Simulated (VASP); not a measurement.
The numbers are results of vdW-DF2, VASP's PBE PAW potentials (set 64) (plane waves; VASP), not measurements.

A VASP calculation is set up with these files.

INCAR:
```
SYSTEM  =  Re
PREC  =  Accurate; ENCUT  =  520; LREAL  =  .FALSE.
LASPH  =  .TRUE.; ICHARG  =  11
EDIFF  =  1E-7; NELM  =  100; ALGO  =  Normal
LMAXMIX  =  6
ISMEAR  =  0; SIGMA  =  0.05
GGA  =  ML; LUSE_VDW  =  .TRUE.; AGGAC  =  0.0
ZAB_VDW  =  -1.8867
LWAVE  =  .FALSE.; LCHARG  =  .FALSE.; LORBIT  =  11
```

### POSCAR
```
Re
1
    1.4187204169    -2.4572957196     0.0000000000
    1.4187204169     2.4572957196    -0.0000000000
    0.0000000000    -0.0000000000     4.5689643407
Re
2
Direct
  0.3333330000   0.6666670000   0.2500000000
  0.6666670000   0.3333330000   0.7500000000
```

File KPOINTS:
```
k-points along high-symmetry lines
10
Line-mode
Reciprocal
  0.000000   0.000000   0.000000 ! GAMMA
  0.000000   0.500000   0.000000 ! M

  0.000000   0.500000   0.000000 ! M
 -0.333333   0.666667   0.000000 ! K

 -0.333333   0.666667   0.000000 ! K
  0.000000   0.000000   0.000000 ! GAMMA

  0.000000   0.000000   0.000000 ! GAMMA
  0.000000   0.000000   0.500000 ! A

  0.000000   0.000000   0.500000 ! A
  0.000000   0.500000   0.500000 ! L

  0.000000   0.500000   0.500000 ! L
 -0.333333   0.666667   0.500000 ! H

 -0.333333   0.666667   0.500000 ! H
  0.000000   0.000000   0.500000 ! A

  0.000000   0.500000   0.500000 ! L
  0.000000   0.500000   0.000000 ! M

 -0.333333   0.666667   0.500000 ! H
 -0.333333   0.666667   0.000000 ! K
```

POTCAR, in this order: Re (PBE.64 set). Program: vasp_std. Read from the step before: CHGCAR.

The resulting files:

OSZICAR:
```
       N       E                     dE             d eps       ncg     rms          rms(c)
DAV:   1     0.362069234875E+02    0.36207E+02   -0.69134E+03  3548   0.153E+03
DAV:   2    -0.985078555717E+01   -0.46058E+02   -0.39809E+02  3092   0.291E+02
DAV:   3    -0.162374767148E+02   -0.63867E+01   -0.49591E+01  3384   0.233E+02
DAV:   4    -0.167036810430E+02   -0.46620E+00   -0.39630E+00  3613   0.278E+01
DAV:   5    -0.167416843787E+02   -0.38003E-01   -0.29767E-01  3509   0.474E+00
DAV:   6    -0.167448057832E+02   -0.31214E-02   -0.28467E-02  3399   0.103E+00
DAV:   7    -0.167451029615E+02   -0.29718E-03   -0.32955E-03  3364   0.213E-01
DAV:   8    -0.167451315078E+02   -0.28546E-04   -0.28275E-04  3288   0.478E-02
DAV:   9    -0.167451356860E+02   -0.41782E-05   -0.41675E-05  3237   0.158E-02
DAV:  10    -0.167451363422E+02   -0.65622E-06   -0.65604E-06  2889   0.548E-03
DAV:  11    -0.167451364643E+02   -0.12215E-06   -0.12145E-06  2517   0.246E-03
DAV:  12    -0.167451364834E+02   -0.19051E-07   -0.19875E-07  2134   0.125E-03
   1 F= -.16745136E+02 E0= -.16743285E+02  d E =-.370395E-02
```

**OUTCAR**
```
 val. band max:        7.3003297519   @ k =   0.0000   0.0556   0.0000

 cond. band min:       7.3217193172   @ k =   0.0000   0.1111   0.0000



 k-point     1 :       0.0000    0.0000    0.0000
  band No.  band energies     occupation
      1      -1.9300      2.00000
      2       1.2641      2.00000
      3       5.8665      2.00000
      4       5.8665      2.00000
      5       5.8871      2.00000
      6       6.5968      2.00000
      7       6.5968      2.00000
      8       7.3852      0.02784
      9       7.3852      0.02780
     10       7.9736      0.00000
     11      10.2224      0.00000

 k-point     2 :       0.0000    0.0556    0.0000
  band No.  band energies     occupation
      1      -1.8143      2.00000
      2       1.3725      2.00000
      3       5.5481      2.00000
      4       5.9696      2.00000
      5       6.1708      2.00000
      6       6.5182      2.00000
      7       6.6937      2.00000
      8       7.1973      1.99816
      9       7.3003      1.15833
     10       7.6096      0.00000
     11      10.3658      0.00000

 k-point     3 :       0.0000    0.1111    0.0000
  band No.  band energies     occupation
      1      -1.4762      2.00000
      2       1.6781      2.00000
      3       5.1698      2.00000
      4       6.2618      2.00000
      5       6.2754      2.00000
      6       6.4242      2.00000
      7       6.5334      2.00000
      8       6.9801      2.00000
      9       7.0759      2.00000
     10       7.3217      0.68531
     11      10.4172      0.00000

 k-point     4 :       0.0000    0.1667    0.0000
  band No.  band energies     occupation
      1      -0.9437      2.00000
      2       2.1085      2.00000
      3       4.7991      2.00000
      4       5.5198      2.00000
      5       5.9829      2.00000
      6       6.7717      2.00000
      7       6.7742      2.00000
      8       6.9396      2.00000
      9       7.0842      2.00000
     10       7.4419      0.00014
...
```

The density is held fixed in this step, so its total energy and stress have no physical meaning. Re is a metal: the printed band maximum and minimum are only the levels on either side of the Fermi level and don't mark a gap. That Fermi level and the occupations come from the k-points on the lines alone, not from a full mesh. Unless said otherwise, spin-orbit coupling is left out, though it shifts the bands of the heavy elements here.

The compound is Re in the hcp structure. It was relaxed first, which changed the volume by +8 %.
